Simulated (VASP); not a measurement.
A cell of HfB₂ (AlB2 type) near equilibrium:

```xyz
3
Lattice="1.5707 -2.7205 0.0000 1.5707 2.7205 0.0000 0.0000 0.0000 3.4914" Properties=species:S:1:pos:R:3 pbc="T T T"
Hf     1.5707     2.7205     0.0000
B      1.5707     0.9068     1.7457
B      1.5707    -0.9068     1.7457
```

Calculation: PBE GGA, VASP's PBE PAW potentials (set 64) (plane waves; VASP).

```csv
run,ΔE (meV/atom),σxx,σyy,σzz,"largest shear component, with its sign (GPa)",largest force (eV/Å)
as it is,0.0,0.00,0.00,-0.06,0.00,0.000
after one change,1.4,0.04,0.02,0.03,0.00,0.340
```
Stress is in GPa, positive when the cell is compressed.

Question: What was changed between the two runs?
A) isotropic strain of +1.5 %
B) atom 1 (Hf) moved by -0.025 Å along x
C) biaxial strain of +1.0 % in the xz plane
D) uniaxial strain of -4.0 % along y

Answer: B, atom 1 (Hf) moved by -0.025 Å along x

The compound is HfB2 in the AlB2 type structure.
